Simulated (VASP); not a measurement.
These are r2SCAN meta-GGA, VASP's PBE PAW potentials (set 64) (plane waves; VASP 6.6.1) values and carry that method's errors.

VASP ran on this input.

**KPOINTS**
```
Automatic mesh
0
gamma
  4 4 4
```

**INCAR**
```
SYSTEM=CsSnBr3
PREC=Accurate; ENCUT=400; LREAL=.False.
LASPH=.True.
EDIFF=1E-6; NELM=100; ALGO=Normal
LMAXMIX=4; LMIXTAU=.True.
ISMEAR=0; SIGMA=0.05
METAGGA=R2SCAN
IBRION=2; NSW=60; ISIF=3
EDIFFG=-0.02
LWAVE=.False.; LCHARG=.False.
```

**POSCAR**
```
CsSnBr3
1
    5.7261490789     0.0000000000     0.0000000000
    0.0000000000     5.7261490789     0.0000000000
   -0.0000000000     0.0000000000     5.7261490789
Cs Sn Br
1 1 3
Direct
  0.0000000000   0.0000000000   0.0000000000
  0.5000000000   0.5000000000   0.5000000000
  0.0000000000   0.5000000000   0.5000000000
  0.5000000000   0.5000000000   0.0000000000
  0.5000000000   0.0000000000   0.5000000000
```

POTCAR, in this order: Cs_sv Sn_d Br (PBE.64 set). Program: vasp_std.

Output

File OSZICAR:
```
       N       E                     dE             d eps       ncg     rms          rms(c)
DAV:   1     0.284978692256E+03    0.28498E+03   -0.17303E+04   520   0.139E+03
DAV:   2    -0.573173940060E+02   -0.34230E+03   -0.33440E+03   630   0.323E+02
DAV:   3    -0.103353950478E+03   -0.46037E+02   -0.45674E+02   620   0.133E+02
DAV:   4    -0.105036403205E+03   -0.16825E+01   -0.16709E+01   648   0.293E+01
DAV:   5    -0.105077167472E+03   -0.40764E-01   -0.40717E-01   654   0.431E+00    0.541E+00
DAV:   6    -0.998837914073E+02    0.51934E+01   -0.20672E+00   684   0.139E+01    0.377E+00
DAV:   7    -0.942472077828E+02    0.56366E+01   -0.16652E+00   558   0.731E+00    0.119E+00
DAV:   8    -0.956000359503E+02   -0.13528E+01   -0.57990E-01   620   0.424E+00    0.538E-01
DAV:   9    -0.957798691760E+02   -0.17983E+00   -0.59586E-01   526   0.571E+00    0.760E-01
DAV:  10    -0.961840510628E+02   -0.40418E+00   -0.16288E-01   532   0.333E+00    0.373E-01
DAV:  11    -0.961682549484E+02    0.15796E-01   -0.19556E-02   630   0.108E+00    0.153E-01
DAV:  12    -0.962104213368E+02   -0.42166E-01   -0.47823E-02   532   0.198E+00    0.292E-01
DAV:  13    -0.962123924502E+02   -0.19711E-02   -0.91438E-03   530   0.882E-01    0.724E-02
DAV:  14    -0.962170010213E+02   -0.46086E-02   -0.50324E-03   530   0.577E-01    0.734E-02
DAV:  15    -0.962160397674E+02    0.96125E-03   -0.39282E-04   562   0.178E-01    0.224E-02
DAV:  16    -0.962171715781E+02   -0.11318E-02   -0.67329E-04   548   0.236E-01    0.345E-02
DAV:  17    -0.962171865243E+02   -0.14946E-04   -0.37668E-05   634   0.502E-02    0.241E-02
DAV:  18    -0.962171479333E+02    0.38591E-04   -0.15571E-05   556   0.379E-02    0.121E-02
DAV:  19    -0.962171860932E+02   -0.38160E-04   -0.60075E-06   540   0.215E-02    0.105E-02
DAV:  20    -0.962171919781E+02   -0.58849E-05   -0.21268E-06   480   0.129E-02    0.483E-03
DAV:  21    -0.962172035019E+02   -0.11524E-04   -0.56234E-06   528   0.215E-02    0.312E-03
DAV:  22    -0.962172035112E+02   -0.93310E-08   -0.60714E-08   334   0.193E-03
   1 F= -.96217204E+02 E0= -.96217204E+02  d E =-.962172E+02
       N       E                     dE             d eps       ncg     rms          rms(c)
DAV:   1    -0.969065815985E+02   -0.68938E+00   -0.16916E+01   692   0.407E+01    0.453E+00
DAV:   2    -0.963895986843E+02    0.51698E+00   -0.94080E-01   618   0.901E+00    0.193E+00
DAV:   3    -0.962487207216E+02    0.14088E+00   -0.48651E-01   660   0.605E+00    0.530E-01
DAV:   4    -0.962649853217E+02   -0.16265E-01   -0.38033E-02   520   0.157E+00    0.370E-01
DAV:   5    -0.962321707604E+02    0.32815E-01   -0.36676E-02   520   0.163E+00    0.142E-01
DAV:   6    -0.962645046542E+02   -0.32334E-01   -0.28062E-02   520   0.138E+00    0.831E-02
DAV:   7    -0.962652091305E+02   -0.70448E-03   -0.11586E-03   536   0.306E-01    0.172E-02
DAV:   8    -0.962655272602E+02   -0.31813E-03   -0.40085E-04   522   0.181E-01    0.716E-03
DAV:   9    -0.962656167247E+02   -0.89464E-04   -0.95360E-05   528   0.934E-02    0.396E-03
DAV:  10    -0.962656416763E+02   -0.24952E-04   -0.88453E-06   592   0.222E-02    0.224E-03
DAV:  11    -0.962656579064E+02   -0.16230E-04   -0.12239E-05   528   0.313E-02    0.508E-04
DAV:  12    -0.962656600291E+02   -0.21227E-05   -0.23829E-06   430   0.132E-02    0.542E-04
DAV:  13    -0.962656605754E+02   -0.54627E-06   -0.16014E-07   310   0.366E-03
   2 F= -.96265661E+02 E0= -.96265661E+02  d E =-.484571E-01
       N       E                     dE             d eps       ncg     rms          rms(c)
DAV:   1    -0.962805108822E+02   -0.14851E-01   -0.35710E-01   690   0.562E+00    0.678E-01
DAV:   2    -0.962690794724E+02    0.11431E-01   -0.20441E-02   634   0.132E+00    0.284E-01
DAV:   3    -0.962662218827E+02    0.28576E-02   -0.10123E-02   648   0.907E-01    0.773E-02
DAV:   4    -0.962663368013E+02   -0.11492E-03   -0.89492E-04   520   0.241E-01    0.475E-02
DAV:   5    -0.962660412937E+02    0.29551E-03   -0.65724E-04   520   0.219E-01    0.213E-02
DAV:   6    -0.962663638275E+02   -0.32253E-03   -0.43448E-04   520   0.174E-01    0.125E-02
DAV:   7    -0.962663842670E+02   -0.20440E-04   -0.40419E-05   520   0.559E-02    0.291E-03
DAV:   8    -0.962663947058E+02   -0.10439E-04   -0.94172E-06   532   0.273E-02    0.804E-04
DAV:   9    -0.962663959596E+02   -0.12538E-05   -0.14470E-06   372   0.111E-02    0.830E-04
DAV:  10    -0.962663964154E+02   -0.45578E-06   -0.26884E-07   316   0.431E-03
   3 F= -.96266396E+02 E0= -.96266396E+02  d E =-.491929E-01
```

OUTCAR:
```
------------------------ aborting loop because EDIFF is reached ----------------------------------------
  FORCE on cell =-STRESS in cart. coord.  units (eV):
  Direction    XX          YY          ZZ          XY          YZ          ZX
  --------------------------------------------------------------------------------------
  Total       -0.0033480     -0.0033480     -0.0033480     -0.0000000     -0.0000000      0.0000000
  in kB       -0.0269682     -0.0269682     -0.0269682     -0.0000000     -0.0000000      0.0000000
  external PRESSURE =      -0.0269682 kB  Pullay stress =       0.0000000 kB
  volume of cell :      198.91
      direct lattice vectors                 reciprocal lattice vectors
     5.837362548  0.000000000 -0.000000000     0.171310244 -0.000000000 -0.000000000
     0.000000000  5.837362548 -0.000000000    -0.000000000  0.171310244 -0.000000000
     0.000000000  0.000000000  5.837362548     0.000000000  0.000000000  0.171310244
 POSITION                                       TOTAL-FORCE (eV/Angst)
 -----------------------------------------------------------------------------------
      0.00000      0.00000      0.00000        -0.000000      0.000000      0.000000
      2.91868      2.91868      2.91868         0.000000     -0.000000      0.000000
      0.00000      2.91868      2.91868        -0.000000      0.000000      0.000000
      2.91868      2.91868     -0.00000        -0.000000      0.000000      0.000000
      2.91868      0.00000      2.91868        -0.000000      0.000000      0.000000
 -----------------------------------------------------------------------------------
    total drift:                               -0.000000      0.000000     -0.000000
  FREE ENERGIE OF THE ION-ELECTRON SYSTEM (eV)
  ---------------------------------------------------
  free  energy   TOTEN  =       -96.2663964154 eV

  energy  without entropy=      -96.2663964154  energy(sigma->0) =      -96.26639642

 reached required accuracy - stopping structural energy minimisation
```
(Selected blocks of OUTCAR.)

**CONTCAR**
```
CsSnBr3
   1.00000000000000
     5.8373625475852258    0.0000000000000000   -0.0000000000000000
     0.0000000000000000    5.8373625475852258   -0.0000000000000000
     0.0000000000000000    0.0000000000000000    5.8373625475852258
  Cs              Sn              Br
     1     1     3
Direct
     0.0000000000000000    0.0000000000000000    0.0000000000000000
     0.5000000000000000    0.5000000000000000    0.5000000000000000
     0.0000000000000000    0.5000000000000000    0.5000000000000000
     0.5000000000000000    0.5000000000000000    0.0000000000000000
     0.5000000000000000    0.0000000000000000    0.5000000000000000
```

Energy and stress use the plane-wave basis of the starting cell.

The structure was generated: CsSnBr3 was put into the cubic-perovskite type (Pm-3m), which need not be its known phase. This run relaxes it. Symmetry was kept, so distortions that lower it aren't found. The start is the result of an earlier pass.
